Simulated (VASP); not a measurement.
# AgF (F-43m) in VASP: single point with PBE

Aim: the single point of AgF with PBE.

Everything below comes from runs of VASP 6.6.1. Logs are shortened: lines on timing, memory, paths and dates and some standing lists are left out, and cuts for length are marked.

### 1 The cell of the first run

It takes space group F-43m (No. 216, cubic). The conventional cell has a = 5.348 Å, b = 5.348 Å, c = 5.348 Å, α = 90.00°, β = 90.00°, γ = 90.00°. Ag (site symmetry -43m) has 4 F at 2.32 Å within 3.1 Å. Within 3.1 Å of F (site symmetry -43m) lie 4 Ag at 2.32 Å.

### 2 Single point, PBE, non-collinear spin, zero start, spin-orbit coupling

Contents of INCAR:

```
SYSTEM = AgF
PREC = Accurate
ENCUT = 600
EDIFF = 1E-6
ISMEAR = -1
SIGMA = 0.02
LREAL = .False.
LASPH = .True.
NELM = 200
ALGO = Normal
ISIF = 2
LWAVE = .False.
LCHARG = .False.
MAGMOM = 0 0 0 0 0 0
LORBIT = 11
LSORBIT = .True.
GGA_COMPAT = .False.
LORBMOM = .True.
LMAXMIX = 4
GGA = PE
NBANDS = 30
```

Contents of KPOINTS:

```
Automatic mesh
0
Gamma
  6 6 6
  0 0 0
```

Contents of POSCAR:

```
AgF
1.0
    0.0000000000      2.6741814736      2.6741814736
    2.6741814736      0.0000000000      2.6741814736
    2.6741814736      2.6741814736      0.0000000000
Ag F
1 1
Direct
    0.0000000000      0.0000000000      0.0000000000
    0.2500000000      0.2500000000      0.2500000000
```

Potentials or basis: VASP PAW PBE potentials, release 64 (Ag, F).

Started as:

```bash
cat potpaw_PBE.64/Ag/POTCAR potpaw_PBE.64/F/POTCAR > POTCAR
mpirun -np 1 vasp_ncl > vasp.out
```

OUTCAR:

```text
SYSTEM = AgF
   PREC = Accurate
   ENCUT = 600
   EDIFF = 1E-6
   ISMEAR = -1
   LREAL = .False.
   LASPH = .True.
   NELM = 200
   ISIF = 2
   LORBIT = 11
   LSORBIT = .True.
   GGA = PE

 ion  position               nearest neighbor table
   1  0.000  0.000  0.000-   2 2.32   2 2.32   2 2.32   2 2.32
   2  0.250  0.250  0.250-   1 2.32   1 2.32   1 2.32   1 2.32

  LATTYP: Found a face centered cubic cell.
 ALAT       =     5.3483629472

  Lattice vectors:

 A1 = (   0.0000000000,   2.6741814736,   2.6741814736)
 A2 = (   2.6741814736,   0.0000000000,   2.6741814736)
 A3 = (   2.6741814736,   2.6741814736,   0.0000000000)

Analysis of symmetry for initial positions (statically):
=====================================================================
 Subroutine PRICEL returns:
 Original cell was already a primitive cell.

 Routine SETGRP: Setting up the symmetry group for a
 face centered cubic supercell.

 Subroutine GETGRP returns: Found 24 space group operations
 (whereof 24 operations were pure point group operations)
 out of a pool of 48 trial point group operations.

The static configuration has the point symmetry T_d .

Analysis of symmetry for dynamics (positions and initial velocities):
=====================================================================
 Subroutine PRICEL returns:
 Original cell was already a primitive cell.

 Routine SETGRP: Setting up the symmetry group for a
 face centered cubic supercell.

 Subroutine GETGRP returns: Found 24 space group operations
 (whereof 24 operations were pure point group operations)
 out of a pool of 48 trial point group operations.

The dynamic configuration has the point symmetry T_d .

Analysis of structural, dynamic, and magnetic symmetry:
=====================================================================
 Subroutine PRICEL returns:
 Original cell was already a primitive cell.

 Routine SETGRP: Setting up the symmetry group for a
 face centered cubic supercell.

 Subroutine GETGRP returns: Found 24 space group operations
 (whereof 24 operations were pure point group operations)
 out of a pool of 48 trial point group operations.

The overall configuration has the point symmetry T_d .

 Subroutine INISYM returns: Found 24 space group operations
 (whereof 24 operations are pure point group operations),
 and found     1 'primitive' translations

----------------------------------------------------------------------------------------

                                     Primitive cell

  volume of cell :      38.2475

  direct lattice vectors                    reciprocal lattice vectors
     0.000000000  2.674181474  2.674181474    -0.186973100  0.186973100  0.186973100
     2.674181474  0.000000000  2.674181474     0.186973100 -0.186973100  0.186973100
     2.674181474  2.674181474  0.000000000     0.186973100  0.186973100 -0.186973100

  length of vectors
     3.781863708  3.781863708  3.781863708     0.323846909  0.323846909  0.323846909

  position of ions in fractional coordinates (direct lattice)
     0.000000000  0.000000000  0.000000000
     0.250000000  0.250000000  0.250000000

  ion indices of the primitive-cell ions
   primitive index   ion index
                 1           1
                 2           2

----------------------------------------------------------------------------------------

 KPOINTS: Automatic mesh

Automatic generation of k-mesh.
 Grid dimensions read from file:
 generate k-points for:    6    6    6

 Generating k-lattice:

  Cartesian coordinates                     Fractional coordinates (reciprocal lattice)
    -0.031162183  0.031162183  0.031162183     0.166666667  0.000000000  0.000000000
     0.031162183 -0.031162183  0.031162183     0.000000000  0.166666667  0.000000000
[... 92 lines left out ...]

 number of electron      17.9999994 magnetization      -0.0000000      0.0000000      0.0000000

 number of electron      17.9999994 magnetization       0.0000000     -0.0000000     -0.0000000

 Free energy of the ion-electron system (eV)
  ---------------------------------------------------
  ext. energy  EPLUGINS =         0.00000000
  ---------------------------------------------------
  free energy    TOTEN  =        -6.29890742 eV

  energy without entropy =       -6.29858942  energy(sigma->0) =       -6.29874842

 E-fermi :   1.3868     XC(G=0):  -9.0578

 val. band max:        1.3142131874   @ k =   0.1667   0.0000   0.0000
 cond. band min:       1.4098231462   @ k =   0.0000   0.0000   0.0000
 fundamental gap:      0.0956099588
 Fermi energy:         1.3868051771

 k-point     1 :       0.0000    0.0000    0.0000
  band No.  band energies     occupation
      1     -20.7086      1.00000
      2     -20.7086      1.00000
      3      -3.1090      1.00000
      4      -3.1090      1.00000
      5      -3.1090      1.00000
      6      -3.1090      1.00000
[... 715 lines left out ...]
     29      19.3768      0.00000
     30      19.4430      0.00000

------------------------ aborting loop because EDIFF is reached ----------------------------------------

  FORCE on cell =-STRESS in cart. coord.  units (eV):
  Direction    XX          YY          ZZ          XY          YZ          ZX
  --------------------------------------------------------------------------------------
  -------------------------------------------------------------------------------------
  Total        0.6220276      0.6220276      0.6220276     -0.0000000      0.0000000      0.0000000
  in kB       26.0565904     26.0565904     26.0565904     -0.0000000      0.0000000      0.0000000
  external PRESSURE =      26.0565904 kB  Pullay stress =       0.0000000 kB

 VOLUME and BASIS-vectors are now :
 -----------------------------------------------------------------------------
  energy-cutoff  :      600.00
  volume of cell :       38.25
      direct lattice vectors                 reciprocal lattice vectors
     0.000000000  2.674181474  2.674181474    -0.186973100  0.186973100  0.186973100
     2.674181474  0.000000000  2.674181474     0.186973100 -0.186973100  0.186973100
     2.674181474  2.674181474  0.000000000     0.186973100  0.186973100 -0.186973100

 POSITION                                       TOTAL-FORCE (eV/Angst)
 -----------------------------------------------------------------------------------
      0.00000      0.00000      0.00000        -0.000000      0.000000     -0.000000
      1.33709      1.33709      1.33709         0.000000     -0.000000      0.000000
 -----------------------------------------------------------------------------------
    total drift:                               -0.000000     -0.000000     -0.000000

  FREE ENERGIE OF THE ION-ELECTRON SYSTEM (eV)
  ---------------------------------------------------
  free  energy   TOTEN  =        -6.2989074205 eV

  energy  without entropy=       -6.2985894203  energy(sigma->0) =       -6.29874842

 orbital moment (x)

 # of ion     p       d       tot
 ----------------------------------------
  1        -0.000  -0.000  -0.000
  2        -0.000   0.000  -0.000
 ----------------------------------------
           -0.000  -0.000  -0.000

 orbital moment (y)

 # of ion     p       d       tot
 ----------------------------------------
  1        -0.000   0.000   0.000
  2         0.000   0.000   0.000
 ----------------------------------------
            0.000   0.000   0.000

 orbital moment (z)

 # of ion     p       d       tot
 ----------------------------------------
  1         0.000   0.000   0.000
  2         0.000   0.000   0.000
 ----------------------------------------
            0.000   0.000   0.000

 Spin-Orbit-Coupling matrix elements

 Ion:    1  E_soc:     -0.0392296
 l=   1
     0.0000000    -0.0007921    -0.0007921
    -0.0007921     0.0000000    -0.0007921
    -0.0007921    -0.0007921     0.0000000
 l=   2
     0.0000000    -0.0014421     0.0000000    -0.0014421    -0.0043040
    -0.0014421     0.0000000    -0.0032280    -0.0014421    -0.0010760
     0.0000000    -0.0032280     0.0000000    -0.0032280     0.0000000
    -0.0014421    -0.0014421    -0.0032280     0.0000000    -0.0010760
    -0.0043040    -0.0010760     0.0000000    -0.0010760     0.0000000
 l=   3
     0.0000000     0.0000000     0.0000000     0.0000000     0.0000000     0.0000000     0.0000000
     0.0000000     0.0000000     0.0000000     0.0000000     0.0000000     0.0000000     0.0000000
     0.0000000     0.0000000     0.0000000     0.0000000     0.0000000     0.0000000     0.0000000
     0.0000000     0.0000000     0.0000000     0.0000000     0.0000000     0.0000000     0.0000000
     0.0000000     0.0000000     0.0000000     0.0000000     0.0000000     0.0000000     0.0000000
     0.0000000     0.0000000     0.0000000     0.0000000     0.0000000     0.0000000     0.0000000
     0.0000000     0.0000000     0.0000000     0.0000000     0.0000000     0.0000000     0.0000000

 Ion:    2  E_soc:     -0.0004782
 l=   1
     0.0000000    -0.0000797    -0.0000797
    -0.0000797     0.0000000    -0.0000797
    -0.0000797    -0.0000797     0.0000000
 l=   2
     0.0000000     0.0000000     0.0000000     0.0000000     0.0000000
     0.0000000     0.0000000     0.0000000     0.0000000     0.0000000
     0.0000000     0.0000000     0.0000000     0.0000000     0.0000000
     0.0000000     0.0000000     0.0000000     0.0000000     0.0000000
     0.0000000     0.0000000     0.0000000     0.0000000     0.0000000
 l=   3
     0.0000000     0.0000000     0.0000000     0.0000000     0.0000000     0.0000000     0.0000000
     0.0000000     0.0000000     0.0000000     0.0000000     0.0000000     0.0000000     0.0000000
     0.0000000     0.0000000     0.0000000     0.0000000     0.0000000     0.0000000     0.0000000
     0.0000000     0.0000000     0.0000000     0.0000000     0.0000000     0.0000000     0.0000000
     0.0000000     0.0000000     0.0000000     0.0000000     0.0000000     0.0000000     0.0000000
     0.0000000     0.0000000     0.0000000     0.0000000     0.0000000     0.0000000     0.0000000
     0.0000000     0.0000000     0.0000000     0.0000000     0.0000000     0.0000000     0.0000000

 total charge

# of ion       s       p       d       tot
------------------------------------------
    1        0.156   0.133   9.401   9.690
    2        1.734   4.298   0.000   6.032
--------------------------------------------------
tot          1.890   4.431   9.401  15.722

 magnetization (x)

# of ion       s       p       d       tot
------------------------------------------
    1       -0.000  -0.000   0.000  -0.000
    2        0.000  -0.000   0.000  -0.000
--------------------------------------------------
tot         -0.000  -0.000   0.000  -0.000

 magnetization (y)

# of ion       s       p       d       tot
------------------------------------------
    1        0.000   0.000   0.000   0.000
    2        0.000   0.000   0.000   0.000
--------------------------------------------------
tot          0.000   0.000   0.000   0.000

 magnetization (z)

# of ion       s       p       d       tot
------------------------------------------
    1        0.000  -0.000   0.000   0.000
    2        0.000   0.000   0.000   0.000
--------------------------------------------------
tot          0.000   0.000   0.000   0.000
```

Run time: 76 s. Hardware: 1 thread of Intel Xeon 8481C, shared host; peak memory 0.29 GiB.

What came out:

| Quantity | Value |
| --- | --- |
| Free energy | -6.2989 eV |
| Pressure | 2.6 GPa |
| Net moment | 0.00 μB per cell |
| Valence electrons inside the program's atomic spheres | Ag 9.69; F 6.03 |

Moments on the atoms (μB; x, y, z):
```
Ag  0.00 0.00 0.00
F   0.00 0.00 0.00
```

Caveat: the structure was generated, so it needn't be the stable form of AgF.
